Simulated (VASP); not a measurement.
# ScZn (P1) in VASP: single point with r2SCAN

Aim: the single point of ScZn with r2SCAN.

Program: VASP 6.6.1. These are calculated values, not measurements. Logs are shortened: lines on timing, memory, paths and dates and some standing lists are left out, and cuts for length are marked.

## Step 1: Starting point

The typed cell holds 4 atoms: a = 6.673 Å, b = 3.336 Å, c = 3.340 Å, α = 90.33°, β = 90.20°, γ = 89.99°.

The cell was built by a generator and needn't be a form met in nature.

## Step 2: Single point, r2SCAN

File POSCAR:

```
ScZn
1.0
    6.6730241000      0.0006014900     -0.0115748700
    0.0003002400      3.3358403000     -0.0095864200
   -0.0057874300     -0.0095864200      3.3397231900
Zn Sc
2 2
Direct
    0.2515890000      0.4798150000      0.5099040000
    0.7450660000      0.4870030000      0.4913180000
    0.0008900000      0.9691370000      0.0278400000
    0.4973850000      0.9858740000      0.0000540000
```

File INCAR.step1:

```
PREC = Accurate ; ENCUT = 520
ISMEAR = -1 ; SIGMA = 0.0622
LREAL = F ; LASPH = T
NELM = 100 ; NBANDS = 31
GGA = PE ; ALGO = Normal
EDIFF = 1E-4 ; LWAVE = T
LCHARG = F
```

File INCAR.step2:

```
PREC = Accurate ; ENCUT = 520
EDIFF = 1E-7 ; ISMEAR = -1
SIGMA = 0.0622 ; LREAL = F
LASPH = T ; NELM = 100
ALGO = Normal ; ISIF = 2
LWAVE = F ; LCHARG = T
METAGGA = R2SCAN ; LMIXTAU = T
LELF = T ; LVHAR = T
NBANDS = 31 ; ISTART = 1
```

File KPOINTS:

```
Automatic mesh
0
Gamma
  3 5 5
  0 0.5 0.5
```

Potentials or basis: VASP PAW PBE potentials, release 64 (Zn, Sc_sv).

On the command line:

```sh
$ cat potpaw_PBE.64/Zn/POTCAR potpaw_PBE.64/Sc_sv/POTCAR > POTCAR
$ cp INCAR.step1 INCAR
$ mpirun -np 1 vasp_std > vasp.out
$ cp INCAR.step2 INCAR
$ mpirun -np 1 vasp_std > vasp.out
```

OUTCAR:

```text
PREC = Accurate
   ENCUT = 520
   EDIFF = 1E-7
   ISMEAR = -1
   LREAL = F
   LASPH = T
   NELM = 100
   ISIF = 2
   METAGGA = R2SCAN
   ISTART = 1

 ion  position               nearest neighbor table
   1  0.252  0.480  0.510-   3 2.84   4 2.85   4 2.86   3 2.87   4 2.88   3 2.91   4 2.91   3 2.96

   2  0.745  0.487  0.491-   3 2.82   4 2.86   4 2.86   3 2.88   4 2.89   4 2.91   3 2.94   3 3.02

   3  0.001  0.969  0.028-   2 2.82   1 2.84   1 2.87   2 2.88   1 2.91   2 2.94   1 2.96   2 3.02
                             4 3.32   4 3.36
   4  0.497  0.986  0.000-   1 2.85   2 2.86   1 2.86   2 2.86   1 2.88   2 2.89   2 2.91   1 2.91
                             3 3.32   3 3.36

  LATTYP: Found a triclinic cell.
 ALAT       =     3.3397419630
 B/A-ratio  =     0.9988358756
 C/A-ratio  =     1.9980687849
 COS(alpha) =     0.0001851256
 COS(beta)  =     0.0034677175
 COS(gamma) =     0.0057442881

  Lattice vectors:

 A1 = (   0.0057874300,   0.0095864200,  -3.3397231900)
 A2 = (   0.0003002400,   3.3358403000,  -0.0095864200)
 A3 = (   6.6730241000,   0.0006014900,  -0.0115748700)

Analysis of symmetry for initial positions (statically):
=====================================================================
 Subroutine PRICEL returns:
 Original cell was already a primitive cell.

 Routine SETGRP: Setting up the symmetry group for a
 triclinic supercell.

 Subroutine GETGRP returns: Found  1 space group operations
 (whereof  1 operations were pure point group operations)
 out of a pool of  2 trial point group operations.

The static configuration has the point symmetry C_1 .

Analysis of symmetry for dynamics (positions and initial velocities):
=====================================================================
 Subroutine PRICEL returns:
 Original cell was already a primitive cell.

 Routine SETGRP: Setting up the symmetry group for a
 triclinic supercell.

 Subroutine GETGRP returns: Found  1 space group operations
 (whereof  1 operations were pure point group operations)
 out of a pool of  2 trial point group operations.

The dynamic configuration has the point symmetry C_1 .

 Subroutine INISYM returns: Found  1 space group operations
 (whereof  1 operations are pure point group operations),
 and found     1 'primitive' translations

----------------------------------------------------------------------------------------

                                     Primitive cell

  volume of cell :      74.3419

  direct lattice vectors                    reciprocal lattice vectors
     6.673024100  0.000601490 -0.011574870     0.149857546 -0.000012742  0.000259653
     0.000300240  3.335840300 -0.009586420    -0.000025529  0.299777018  0.000860443
    -0.005787430 -0.009586420  3.339723190     0.000519306  0.000860443  0.299429383

  length of vectors
     6.673034166  3.335854088  3.339741963     0.149857771  0.299778254  0.299431070

  position of ions in fractional coordinates (direct lattice)
     0.251589000  0.479815000  0.509904000
     0.745066000  0.487003000  0.491318000
     0.000890000  0.969137000  0.027840000
     0.497385000  0.985874000  0.000054000

  ion indices of the primitive-cell ions
   primitive index   ion index
                 1           1
                 2           2
                 3           3
                 4           4

----------------------------------------------------------------------------------------

 KPOINTS: Automatic mesh

Automatic generation of k-mesh.
 Grid dimensions read from file:
 generate k-points for:    3    5    5

 Generating k-lattice:

  Cartesian coordinates                     Fractional coordinates (reciprocal lattice)
     0.049952515 -0.000004247  0.000086551     0.333333333 -0.000000000  0.000000000
    -0.000005106  0.059955404  0.000172089    -0.000000000  0.200000000  0.000000000
     0.000103861  0.000172089  0.059885877     0.000000000 -0.000000000  0.200000000

  Length of vectors
     0.049952590  0.059955651  0.059886214

  Shift w.r.t. Gamma in fractional coordinates (k-lattice)
     0.000000000  0.500000000  0.500000000

 Subroutine IBZKPT returns following result:
 ===========================================

 Found     38 irreducible k-points:

 Following reciprocal coordinates:
            Coordinates               Weight
  0.000000  0.100000  0.100000      2.000000
  0.333333  0.100000  0.100000      2.000000
 -0.333333  0.100000  0.100000      2.000000
  0.000000  0.300000  0.100000      2.000000
  0.333333  0.300000  0.100000      2.000000
 -0.333333  0.300000  0.100000      2.000000
[... 16 lines left out ...]
  0.333333  0.500000  0.300000      2.000000
 -0.333333  0.500000  0.300000      2.000000
 [... further k-points ...]
   k-points           NKPTS =     38   k-points in BZ     NKDIM =     38   number of bands    NBANDS=     31
   number of dos      NEDOS =    301   number of ions     NIONS =      4
   total plane-waves  NPLWV =  39200
   dimension x,y,z NGX =    50 NGY =   28 NGZ =   28
   dimension x,y,z NGXF=   100 NGYF=   56 NGZF=   56
   ions per type =               2   2
   NGX,Y,Z   is equivalent  to a cutoff of  12.46, 13.95, 13.94 a.u.
   NGXF,Y,Z  is equivalent  to a cutoff of  24.91, 27.91, 27.88 a.u.
 SYSTEM =  unknown system
   PREC   = accura    normal or accurate (medium, high low for compatibility)
   ISTART =      1    job   : 0-new  1-cont  2-samecut
   ICHARG =      0    charge: 1-file 2-atom 10-const
   ISPIN  =      1    spin polarized calculation?
   LNONCOLLINEAR =      F non collinear calculations
   LSORBIT =      F    spin-orbit coupling
   LASPH  =      T    aspherical Exc in radial PAW
   ENCUT  =  520.0 eV  38.22 Ry    6.18 a.u.  12.41  6.20  6.21*2*pi/ulx,y,z
   NELM   =    100;   NELMIN=  2; NELMDL=  0     # of ELM steps
   EDIFF  = 0.1E-06   stopping-criterion for ELM
   LREAL  =      F    real-space projection
   EDIFFG = 0.1E-05   stopping-criterion for IOM
   NSW    =      0    number of steps for IOM
   IBRION =     -1    ionic relax: 0-MD 1-quasi-New 2-CG
   NFREE  =      0    steps in history (QN), initial steepest desc. (CG)
   ISIF   =      2    stress and relaxation
   ISYM   =      2    0-nonsym 1-usesym 2-fastsym
   POTIM  = 0.5000    time-step for ionic-motion
   TEBEG  =    0.0;   TEEND  =   0.0 temperature during run
   PSTRESS=    0.0 pullay stress
   NELECT =      46.0000    total number of electrons
   NUPDOWN=      -1.0000    fix difference up-down
   EMIN   =  10.00;   EMAX   =-10.00  energy-range for DOS
   EFERMI =   0.00;   METHOD = LEGACY
   ISMEAR =    -1;   SIGMA  =   0.06  broadening in eV -4-tet -1-fermi 0-gaus
   EFERMI_NEDOS =   21; number of points for ismear=-14 and -15
   IALGO  =     38    algorithm
   IMIX   =      4    mixing-type and parameters
     AMIX     =   0.40;   BMIX     =  1.00
     AMIX_MAG =   1.60;   BMIX_MAG =  1.00
  volume/ion in A,a.u.               =      18.59       125.42
  Fermi-wavevector in a.u.,A,eV,Ry     =   1.395028  2.636221 26.478341  1.946103
  Thomas-Fermi vector in A             =   2.518520
   LORBIT       =      0    0 simple, 1 ext, 2 COOP (PROOUT), +10 PAW based schemes
   METAGGA = R2SCAN    functional components
   LHFCALC =     F    Hartree Fock is set to
   AEXX    =    0.0000 exact exchange contribution
   IVDW    =     0    specifies the selected vdW correction
   LEPSILON=     F    determine dielectric tensor
   LRPA    =     F    only Hartree local field effects (RPA)
 non-spin polarized calculation
  energy-cutoff  :      520.00
  volume of cell :       74.34
 maximum number of plane-waves:      2012
 NGX is ok and might be reduce to    50
   NGX = 25   NGY = 13   NGZ = 13

 number of electron      46.0000002 magnetization

 Free energy of the ion-electron system (eV)
  ---------------------------------------------------
  ext. energy  EPLUGINS =         0.00000000
  ---------------------------------------------------
  free energy    TOTEN  =       -42.22451360 eV

  energy without entropy =      -42.19585938  energy(sigma->0) =      -42.21018649

 E-fermi :   3.6952     XC(G=0): -11.7532

 val. band max:        3.6841029371   @ k =   0.0000   0.3000   0.1000
 cond. band min:       3.6983274244   @ k =   0.3333   0.1000   0.1000
 fundamental gap:      0.0142244874
 Fermi energy:         3.6951819797

 k-point     1 :       0.0000    0.1000    0.1000
  band No.  band energies     occupation
      1     -48.1472      2.00000
      2     -48.1026      2.00000
      3     -25.8922      2.00000
      4     -25.7356      2.00000
      5     -25.7339      2.00000
      6     -25.7028      2.00000
[... 23 lines left out ...]
     30       6.7488      0.00000
     31       7.8692      0.00000

 k-point     2 :       0.3333    0.1000    0.1000
  band No.  band energies     occupation
      1     -48.1461      2.00000
      2     -48.1037      2.00000
      3     -25.8482      2.00000
      4     -25.7486      2.00000
      5     -25.7340      2.00000
      6     -25.7320      2.00000
[... 23 lines left out ...]
     30       6.6192      0.00000
     31       7.8212      0.00000

 k-point     3 :      -0.3333    0.1000    0.1000
  band No.  band energies     occupation
      1     -48.1461      2.00000
      2     -48.1037      2.00000
      3     -25.8482      2.00000
      4     -25.7484      2.00000
      5     -25.7342      2.00000
      6     -25.7320      2.00000
[... 23 lines left out ...]
     30       6.6181      0.00000
     31       7.8252      0.00000

 k-point     4 :       0.0000    0.3000    0.1000
  band No.  band energies     occupation
      1     -48.1383      2.00000
      2     -48.0938      2.00000
      3     -25.8762      2.00000
      4     -25.8375      2.00000
      5     -25.7932      2.00000
      6     -25.7254      2.00000
[... 635 lines left out ...]
     30       7.6250      0.00000
     31       7.6382      0.00000

 k-point    23 :       0.3333    0.5000    0.3000
  band No.  band energies     occupation
      1     -48.1234      2.00000
      2     -48.0808      2.00000
      3     -25.8826      2.00000
      4     -25.8439      2.00000
      5     -25.8148      2.00000
      6     -25.8124      2.00000
[... 23 lines left out ...]
     30       7.1170      0.00000
     31       7.6030      0.00000

 k-point    24 :      -0.3333    0.5000    0.3000
  band No.  band energies     occupation
      1     -48.1234      2.00000
      2     -48.0808      2.00000
      3     -25.8826      2.00000
      4     -25.8439      2.00000
      5     -25.8156      2.00000
      6     -25.8115      2.00000
[... 23 lines left out ...]
     30       7.0881      0.00000
     31       7.6210      0.00000

 [... further k-points ...]

------------------------ aborting loop because EDIFF is reached ----------------------------------------

  FORCE on cell =-STRESS in cart. coord.  units (eV):
  Direction    XX          YY          ZZ          XY          YZ          ZX
  --------------------------------------------------------------------------------------
  -------------------------------------------------------------------------------------
  Total       -0.5944996      0.2900989      0.2146953     -0.0179981      0.1497542      0.1646843
  in kB      -12.8123456      6.2520602      4.6269999     -0.3878862      3.2274247      3.5491908
  external PRESSURE =      -0.6444285 kB  Pullay stress =       0.0000000 kB

 VOLUME and BASIS-vectors are now :
 -----------------------------------------------------------------------------
  energy-cutoff  :      520.00
  volume of cell :       74.34
      direct lattice vectors                 reciprocal lattice vectors
     6.673024100  0.000601490 -0.011574870     0.149857546 -0.000012742  0.000259653
     0.000300240  3.335840300 -0.009586420    -0.000025529  0.299777018  0.000860443
    -0.005787430 -0.009586420  3.339723190     0.000519306  0.000860443  0.299429383

 POSITION                                       TOTAL-FORCE (eV/Angst)
 -----------------------------------------------------------------------------------
      1.67605      1.59585      1.69543        -0.043002     -0.012255      0.034312
      4.96915      1.62030      1.62757         0.063399     -0.131749      0.311019
      0.00607      3.23262      0.08368        -0.115631      0.199124     -0.384341
      3.31936      3.28902     -0.01503         0.095234     -0.055120      0.039010
 -----------------------------------------------------------------------------------
    total drift:                                0.011303      0.006559      0.006442

  FREE ENERGIE OF THE ION-ELECTRON SYSTEM (eV)
  ---------------------------------------------------
  free  energy   TOTEN  =       -42.2245135990 eV

  energy  without entropy=      -42.1958593774  energy(sigma->0) =      -42.21018649
```

Wall time 4.3 min (1 thread of Intel Xeon Platinum 8375C at 2.90GHz (Ice Lake), shared host); peak memory 0.24 GiB.

Results:

* Free energy: -42.2245 eV
* Pressure: -0.1 GPa
* Largest force: 0.448 eV/Å
* Band gap on the k mesh: none (metal or under the smearing width)

Forces on the atoms (eV/Å):
```
Zn  -0.043 -0.012  0.034
Zn   0.063 -0.132  0.311
Sc  -0.116  0.199 -0.384
Sc   0.095 -0.055  0.039
```

Stress tensor (GPa, compression positive):
```
-1.28 -0.04  0.35
-0.04  0.63  0.32
 0.35  0.32  0.46
```

Levels at points of the mesh, in eV from the Fermi level:
```csv
k point,band 21,band 22,band 23,band 24,band 25,band 26
"(0.00, 0.50, 0.50)",-1.81,-1.79,-0.79,-0.72,0.42,0.97
```

Caveat: the k mesh is coarse (spacing up to 0.38 Å⁻¹), so the values aren't converged; the PAW data sets were made with another functional, which shifts forces and pressure a little.
